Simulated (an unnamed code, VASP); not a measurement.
**Al3AgP in two plane-wave programs**

Aim: how closely do two programs agree when they are given the same cell, functional and k mesh? The cell is taken from a series of runs on this material, whose earlier steps may have relaxed, scaled, displaced or heated it; both programs get it as it stands.

Method: plane waves, with VASP 6.6.1 beside it; PBEsol, in the unnamed code.

## Step 1: Set-up

It takes space group Pm-3m (No. 221, cubic). The conventional cell has a = 4.414 Å, b = 4.414 Å, c = 4.414 Å, α = 90.00°, β = 90.00°, γ = 90.00°. Nearest to Ag lie 12 Al at 3.12 Å. Nearest to P lie 6 Al at 2.21 Å. Al has 2 P at 2.21 Å and 8 Al at 3.12 Å and 4 Ag at 3.12 Å nearest. Farther neighbours are not listed.

## Step 2: unnamed code: relaxation of cell and atoms, PBEsol

The unnamed code runs on its PAW soft_1 files.

The relaxed volume is the usual yardstick between codes: in a stiff, nearly cubic crystal its relative difference is about their pressure difference at one cell divided by the bulk modulus.

File input.yaml:

```yaml
crystal:
  lattice:
    - [4.414, 0.0, 0.0]
    - [0.0, 4.414, 0.0]
    - [0.0, 0.0, 4.414]
  atoms:
    - { symbol: Ag, position: [0.0, 0.0, 0.0] }
    - { symbol: P, position: [0.5, 0.5, 0.5] }
    - { symbol: Al, position: [0.5, 0.0, 0.5] }
    - { symbol: Al, position: [0.5, 0.5, 0.0] }
    - { symbol: Al, position: [0.0, 0.5, 0.5] }
kpoints:
  mp_grid: { grid: [6, 6, 6] }
scf:
  occupations: { method: fermi_dirac, width: 0.05 }
hamiltonian:
  xc: pbesol
  pseudopotentials: { kind: paw, paw: { folder: soft_1 }, xc_functional: pbe }
relax:
  f_tol: 0.015
  max_steps: 70
  cell: {}
output:
  forces: true
  stress: true
```

Command:

```console
$ dft run input.yaml --threads 4 --pin off --max-ram 8192MiB --backend cpu --events-out ev --progress --plain --runs-dir out
```

Numbers of over 12 decimals in the logs are rounded to 6 here.

The program printed:

```text
Engine: dft, aarch64-unknown-linux-gnu
Pseudopotentials: kind: paw
Pseudopotential: Ag, paw, valence charge 19, recommended cutoff 420 eV (normal), soft_1/Ag.paw
Pseudopotential: P, paw, valence charge 5, recommended cutoff 420 eV (normal), soft_1/P.paw
Pseudopotential: Al, paw, valence charge 3, recommended cutoff 420 eV (normal), soft_1/Al.paw
Functional definition: PBEsol
  exchange = pbesol_x
  correlation = pbesol_c
Crystal: 5 atoms, lattice volume = 86.000 Å³
Basis set: ecut = 420 eV, 1743 PW (Γ), exchange–correlation on 60×60×60 points (8 copies of the dense FFT grid, shifted against one another)
Bands: 22, of which v1, the nominal top of the filled ones, is band 17 counted from 1 (16 counted from 0)
Symmetry: 48 space group operations
Space group: Pm-3m (ITA 221), of the structure as read, at distance tolerance 4.4e-5 Å
k-points: 20 of 216
Non-local potential: Ag, projectors of the file, l = 0: 3, l = 1: 2, l = 2: 2, l = 3: 1
Non-local potential: P, projectors of the file, l = 0: 2, l = 1: 2, l = 2: 1
Non-local potential: Al, projectors of the file, l = 0: 2, l = 1: 2, l = 2: 1
PAW form: soft (Blöchl's): semilocal exchange-correlation on the pseudo side does not see the compensation charge
PAW frozen core: Ag, regenerated for the run's functional, and the local potential with it (the file was generated under x = pbe(κ = 0.804, μ = 0.219515), c = pbe(β = 0.066725))
PAW frozen core: P, regenerated for the run's functional, and the local potential with it (the file was generated under x = pbe(κ = 0.804, μ = 0.219515), c = pbe(β = 0.066725))
PAW frozen core: Al, regenerated for the run's functional, and the local potential with it (the file was generated under x = pbe(κ = 0.804, μ = 0.219515), c = pbe(β = 0.066725))
PAW one-centre angular grid: Ag, 590 points (default); XC on 64 Gauss nodes
PAW one-centre angular grid: P, 110 points (default); XC on 64 Gauss nodes
PAW one-centre angular grid: Al, 110 points (default); XC on 64 Gauss nodes
Initial density: superposition of atomic densities (chi_scale 0.1, normalization cell, long waves kept (reshape's long-wave potential 0.00 eV rms))
Initial wavefunctions: pseudopotential atomic-orbital guess
Functional: x = pbesol(κ = 0.804, μ = 0.123457), c = pbesol(β = 0.046)
SCF iter   1: F=—  HF=-9834.938366 eV  |F-HF|=—  |Δ(HF+E_count)|=         —  Δρ=7.73e-2  dr2=9.19e0  ethr=3.10e-3  ⟨swp⟩=7.8  Hψ=2568  notcnv=0
preconditioner: auto → Kerker (q_TF=auto, 2.326 Å⁻¹)  [metal: Δε(μ)=0.036 eV  Ē_g=7.096 eV  σ=0.050 eV  W_gap=0.18  n_scr=18 (ndim 8)  ℏωp=20.0 eV  f_vac=0.000  D(μ)=5.71/eV (n_scr^D=56)]
SCF iter   2: F=—  HF=-9833.756648 eV  |F-HF|=—  |Δ(HF+E_count)|=    1.18e0  Δρ=3.69e-2  dr2=2.63e0  ethr=3.10e-3  ⟨swp⟩=2.2  Hψ=873  notcnv=0  defer=6
SCF iter   3: F=—  HF=-9833.189028 eV  |F-HF|=—  |Δ(HF+E_count)|=   5.68e-1  Δρ=1.18e-2  dr2=2.82e-1  ethr=3.10e-3  ⟨swp⟩=3.0  Hψ=816  notcnv=0  defer=7
SCF iter   4: F=—  HF=-9833.125161 eV  |F-HF|=—  |Δ(HF+E_count)|=   6.39e-2  Δρ=2.39e-3  dr2=1.23e-2  ethr=8.55e-4  ⟨swp⟩=2.5  Hψ=738  notcnv=0  defer=6
SCF iter   5: F=—  HF=-9833.122335 eV  |F-HF|=—  |Δ(HF+E_count)|=   2.83e-3  Δρ=7.43e-4  dr2=5.36e-4  ethr=3.74e-5  ⟨swp⟩=2.1  Hψ=630  notcnv=0  defer=6
SCF iter   6: F=—  HF=-9833.122196 eV  |F-HF|=—  |Δ(HF+E_count)|=   1.40e-4  Δρ=8.77e-5  dr2=8.69e-6  ethr=1.62e-6  ⟨swp⟩=2.1  Hψ=668  notcnv=0  defer=6
SCF iter   7: F=—  HF=-9833.121989 eV  |F-HF|=—  |Δ(HF+E_count)|=   2.07e-4  Δρ=1.79e-5  dr2=4.21e-7  ethr=2.63e-8  ⟨swp⟩=2.0  Hψ=730  notcnv=0  defer=6
SCF iter   8: F=-9833.121989 eV  HF=-9833.121989 eV  |F-HF|=2.28e-8  |Δ(HF+E_count)|=   1.11e-7  Δρ=4.01e-6  dr2=2.73e-8  ethr=3.03e-10  ⟨swp⟩=5.0  Hψ=1576  notcnv=0
SCF 1 converged in 8 iterations: F = -9833.121989 eV  dr2 = 2.73e-8
  greatest PAW one-centre occupation: 1.001 electrons in one spin orbital (limit 2), on the Ag atom at site 0 (counted from 0), in its partial waves of l = 0
relax step   1: F+E_penalty+E_count = -9833.12198883 eV  Δ(F+E_penalty+E_count) = +0.000e0 eV  max|allowed force component| = 2.485e-30 eV/Å  Δτ_max = 0.0000 Å  P = +13.427 GPa  Ω = 86.000 Å³  (8 SCF iters, dr2 threshold 1.00e-7 eV, accepted)
[...]
relax step   5: F+E_penalty+E_count = -9833.68476847 eV  Δ(F+E_penalty+E_count) = +5.447e-8 eV  max|allowed force component| = 7.133e-31 eV/Å  Δτ_max = 0.0000 Å  P = +0.001 GPa  Ω = 100.992 Å³  energy of the carried Pulay correction = -2.635e-3 eV  (5 SCF iters, dr2 threshold 6.43e-9 eV, accepted)
[...]
relax step   6: F+E_penalty+E_count = -9833.68939233 eV  Δ(F+E_penalty+E_count) = -4.624e-3 eV  max|allowed force component| = 3.550e-31 eV/Å  Δτ_max = 0.0000 Å  P = +0.056 GPa  Ω = 100.992 Å³  stress off target by 5.59e-2 GPa  SCF on the basis re-selected at this cell (its energy is not comparable with the rows above)  (5 SCF iters)
[...]
relax step   7: F+E_penalty+E_count = -9833.68939563 eV  Δ(F+E_penalty+E_count) = -3.303e-6 eV  max|allowed force component| = 9.105e-31 eV/Å  Δτ_max = 0.0000 Å  P = +0.001 GPa  Ω = 101.081 Å³  energy of the carried Pulay correction = -1.230e-5 eV  (5 SCF iters, dr2 threshold 7.81e-9 eV, accepted)
[...]
relax step   8: F+E_penalty+E_count = -9833.68941389 eV  Δ(F+E_penalty+E_count) = -1.826e-5 eV  max|allowed force component| = 9.006e-31 eV/Å  Δτ_max = 0.0000 Å  P = +0.001 GPa  Ω = 101.081 Å³  stress off target by 7.47e-4 GPa  SCF on the basis re-selected at this cell (its energy is not comparable with the rows above)  (4 SCF iters)
basis re-selected at this cell: Δ(F+E_penalty+E_count) = -1.826e-5 eV, ΔP = +0.000 GPa vs the last step (what re-selecting the basis moved, of the pressure what is left beyond the Pulay correction that the steps carried, after the strain that the cell walked since its last selection, with what the two solves' SCF thresholds leave and, on support functions, any second-order correction that the steps lacked; it is no m [...]
SCF converged after 4 iterations
Free energy (F): -9833.689414 eV
Harris-Foulkes:  -9833.689414 eV  (|F-HF|=2.91e-11)
Internal energy: -9833.669993 eV  (E = F + TS)
E sigma→0 (E₀):  -9833.679703 eV
Entropy (-TS):   -0.019421 eV (-3.884 meV/atom)
Fermi energy:    7.720478 eV
--- Per-component energies (eV) ---
  E_band       = -379.044814
  E_kinetic    = 601.120560
  E_local      = -3738.888719  (includes V_loc(G=0)·N_el)
  E_nonlocal   = 99.033739
  E_hartree    = 1762.171320
  E_xc         = -339.495290
  E_vxc        = -345.973149  (∫ρ·V_xc dr)
  E_paw        = -5801.506227  (= ΣΔE_a)
  E_vpaw       = -518.679732  (= ΣTr[D̂ρ^β])
  E_aug_tail   = 0.000342  (compensation charges beyond the density's cutoff)
  E_ewald      = -2416.531972
  E_core_change = 0.426253  (= ΣΔE_core)
  E_smearing   = -0.019421  (= −TS)
  E_closure    = -0.000000  (closes the sum)
  Σ components = -9833.689414   (vs F -9833.689414, Δ=0.00e0)
--- Forces (eV/Å), atoms counted from 1 ---
  atom   1  Ag    -0.00000000    -0.00000000    -0.00000000
  atom   2  P      0.00000000    -0.00000000     0.00000000
  atom   3  Al     0.00000000    -0.00000000     0.00000000
  atom   4  Al    -0.00000000     0.00000000     0.00000000
  atom   5  Al     0.00000000     0.00000000    -0.00000000
  max |Σ_I F_I| component: 1.41e-30 eV/Å
--- Stress (GPa, compression-positive) ---
        0.000747      -0.000000      -0.000000
       -0.000000       0.000747       0.000000
       -0.000000       0.000000       0.000747
  P = ⅓ Tr σ = 0.0007 GPa (0.007 kbar)
--- Relaxed structure (6 steps of the walk, 6 accepted, 2 SCFs on fresh bases) ---
  F+E_penalty+E_count = -9833.68941389 eV   max|allowed force component| = 9.006e-31 eV/Å   (the final SCF, on the basis selected at the relaxed cell)
  cell:  # Å, volume = 101.0807 Å³
    - [4.658249, 0, 0]
    - [0, 4.658249, 0]
    - [0, 0, 4.658249]
  atoms:
    - { symbol: Ag, position: [0, 0, 0] }
    - { symbol: P, position: [0.5, 0.5, 0.5] }
    - { symbol: Al, position: [0.5, 0, 0.5] }
    - { symbol: Al, position: [0.5, 0.5, 0] }
    - { symbol: Al, position: [0, 0.5, 0.5] }
```

Elapsed: 5 s, on 4 threads of Arm Neoverse V1, shared host; peak memory 0.38 GiB.

In the SCF lines HF is the Harris–Foulkes energy and dr2 the Hartree energy of the density residual, in eV; the loop may stop once dr2 is under the threshold and the program's other checks hold. Hψ counts applications of the Hamiltonian.

## Step 3: VASP: relaxation of cell and atoms, PBEsol

The same cell, functional, mesh and smearing now go to VASP, with its own data sets.

Lines of VASP's logs that name or quote its potential files are left out.

File INCAR:

```
SYSTEM = Al3AgP
PREC = Accurate ; ENCUT = 600
EDIFF = 1E-6 ; ISMEAR = -1
SIGMA = 0.05 ; LREAL = .FALSE.
LASPH = .TRUE. ; NELM = 60
ALGO = Normal ; ISIF = 3
LWAVE = .FALSE. ; LCHARG = .FALSE.
GGA = PS ; IBRION = 2
NSW = 90 ; EDIFFG = -0.015
```

File POSCAR:

```
Al3AgP
1.0
    4.4140000000      0.0000000000      0.0000000000
    0.0000000000      4.4140000000      0.0000000000
    0.0000000000      0.0000000000      4.4140000000
Ag P Al
1 1 3
Direct
    0.0000000000      0.0000000000      0.0000000000
    0.5000000000      0.5000000000      0.5000000000
    0.5000000000      0.0000000000      0.5000000000
    0.5000000000      0.5000000000      0.0000000000
    0.0000000000      0.5000000000      0.5000000000
```

File KPOINTS:

```
regular mesh
0
G
  6 6 6
  0 0 0
```

PAW data sets: Ag, P and Al (PBE family, release 64).

Command:

```console
$ mpirun -np 1 vasp_std > vasp.out
```

The program printed:

```text
[banner, memory and clock lines left out]
POSCAR found type information on POSCAR AgP Al
 POSCAR found :  3 types and       5 ions
|                                                                             |
|                                                                             |
|     You enforced a specific xc type in the INCAR file but a different       |
|     [... a line on the potential file left out ...]
|     I HOPE YOU KNOW WHAT YOU ARE DOING!                                     |
|                                                                             |

 LDA part: xc-table for (Slater+PW92), standard interpolation
 POSCAR, INCAR and KPOINTS ok, starting setup
 FFT: planning ... GRIDC
 FFT: planning ... GRID_SOFT
 FFT: planning ... GRID
 WAVECAR not read
 entering main loop
N       E                     dE             d eps       ncg     rms          rms(c)
DAV:   1     0.105737201416E+03    0.10574E+03   -0.11612E+04   640   0.148E+03
DAV:   2    -0.158082355981E+02   -0.12155E+03   -0.11898E+03   816   0.247E+02
DAV:   3    -0.203330626975E+02   -0.45248E+01   -0.43865E+01   848   0.478E+01
DAV:   4    -0.203897425791E+02   -0.56680E-01   -0.56635E-01   784   0.566E+00
DAV:   5    -0.203907466828E+02   -0.10041E-02   -0.10040E-02   856   0.713E-01    0.101E+01
DAV:   6    -0.186584559023E+02    0.17323E+01   -0.17819E+01   680   0.398E+01    0.815E+00
DAV:   7    -0.184880726673E+02    0.17038E+00   -0.25736E+00   640   0.160E+01    0.370E+00
DAV:   8    -0.184646553215E+02    0.23417E-01   -0.20011E-01   736   0.360E+00    0.156E+00
DAV:   9    -0.184551734878E+02    0.94818E-02   -0.26623E-02   736   0.183E+00    0.154E-01
DAV:  10    -0.184551702071E+02    0.32807E-05   -0.90357E-04   864   0.222E-01    0.110E-01
DAV:  11    -0.184551561923E+02    0.14015E-04   -0.52796E-04   704   0.154E-01    0.306E-02
DAV:  12    -0.184551254837E+02    0.30709E-04   -0.10417E-04   736   0.772E-02    0.187E-02
DAV:  13    -0.184551233588E+02    0.21249E-05   -0.21063E-05   760   0.254E-02    0.165E-02
DAV:  14    -0.184551221941E+02    0.11647E-05   -0.32544E-06   664   0.172E-02    0.248E-03
DAV:  15    -0.184551221184E+02    0.75659E-07   -0.10958E-06   440   0.665E-03
   1 F= -.18455122E+02 E0= -.18441974E+02  d E =-.184551E+02
       N       E                     dE             d eps       ncg     rms          rms(c)
DAV:   1    -0.259239350149E+02   -0.74688E+01   -0.13731E+02   640   0.119E+02    0.264E+01
DAV:   2    -0.194445763961E+02    0.64794E+01   -0.20877E+01   640   0.383E+01    0.886E+00
DAV:   3    -0.191018230364E+02    0.34275E+00   -0.12464E+00   656   0.949E+00    0.723E+00
DAV:   4    -0.190211141093E+02    0.80709E-01   -0.18078E-01   640   0.358E+00    0.199E+00
DAV:   5    -0.189975084510E+02    0.23606E-01   -0.62369E-02   648   0.247E+00    0.476E-01
DAV:   6    -0.189977711530E+02   -0.26270E-03   -0.40838E-03   680   0.449E-01    0.267E-01
DAV:   7    -0.189978013681E+02   -0.30215E-04   -0.32690E-04   776   0.153E-01    0.464E-02
DAV:   8    -0.189977972864E+02    0.40817E-05   -0.74676E-05   688   0.689E-02    0.153E-02
DAV:   9    -0.189977976241E+02   -0.33771E-06   -0.73076E-06   712   0.274E-02
   2 F= -.18997798E+02 E0= -.18987893E+02  d E =-.542676E+00
       N       E                     dE             d eps       ncg     rms          rms(c)
DAV:   1    -0.193839497854E+02   -0.38615E+00   -0.57360E+00   640   0.225E+01    0.408E+00
DAV:   2    -0.190500989338E+02    0.33385E+00   -0.23893E+00   640   0.168E+01    0.155E+00
DAV:   3    -0.190340925078E+02    0.16006E-01   -0.12180E-01   640   0.339E+00    0.629E-01
DAV:   4    -0.190302837500E+02    0.38088E-02   -0.35811E-02   672   0.127E+00    0.191E-01
DAV:   5    -0.190295219484E+02    0.76180E-03   -0.54015E-03   648   0.771E-01    0.163E-01
DAV:   6    -0.190295021880E+02    0.19760E-04   -0.98964E-04   704   0.183E-01    0.478E-02
DAV:   7    -0.190294990088E+02    0.31792E-05   -0.83331E-05   744   0.711E-02    0.292E-02
DAV:   8    -0.190295029673E+02   -0.39585E-05   -0.11092E-05   712   0.266E-02    0.634E-03
DAV:   9    -0.190295023296E+02    0.63776E-06   -0.68661E-07   336   0.593E-03
   3 F= -.19029502E+02 E0= -.19019781E+02  d E =-.574380E+00
[... lines that VASP prints between these steps are left out, but for these:]
 reached required accuracy - stopping structural energy minimisation
```

[end of part 1 of 2]

[Lines on the potential files, build, host, timing and source positions are cut from VASP's logs without a mark.]

[Logs are printed without paths, hosts, clocks, repeated set-up lines and the standing remarks that a program may print on its own settings, such as how far it seeks lower states.]

[Hosts, paths, dates, database ids (printed as entryN), source tags and the programs' standing remarks are cut or masked in the printed files.]

[VASP runs that did not converge can be left out without a line of their own.]
